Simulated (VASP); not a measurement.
SiC (space group F-43m): the measured cell of entry 9008856 of the Crystallography Open Database is

```
CSi
1.0
    0.00000     2.17400     2.17400
    2.17400     0.00000     2.17400
    2.17400     2.17400     0.00000
Si C
1 1
Direct
  0.00000   0.00000   0.00000
  0.25000   0.25000   0.25000
```

Level of theory: r2SCAN+rVV10, VASP's PBE PAW potentials (set 64) (plane waves; VASP 6.6.1). Settings: 520 eV cut-off, 12×12×12 Γ-centred mesh, tetrahedra with Blöchl corrections, potentials Si C.

The calculation is for a static lattice at zero pressure; the measurement, whose temperature isn't given here, holds thermal and zero-point expansion. The entry's conditions were not checked, so it may have been measured under pressure.

**Question.** How far does the relaxed conventional cell lie from the measured one?

**Answer.** 
|  | measured | computed | difference |
|---|---|---|---|
| a (Å) | 4.348 | 4.351 | +0.1 % |
| V (Å³/atom) | 10.27 | 10.30 | +0.2 % |

The structure comes from a measured SiC entry (F-43m) of the Crystallography Open Database, whose conditions weren't checked. The entry's lattice constant is smaller than the accepted one of cubic SiC by more than the difference in the table, so the plus sign doesn't show that this level overestimates the cell. The structure was relaxed first. Symmetry was kept, so distortions that lower it aren't found.
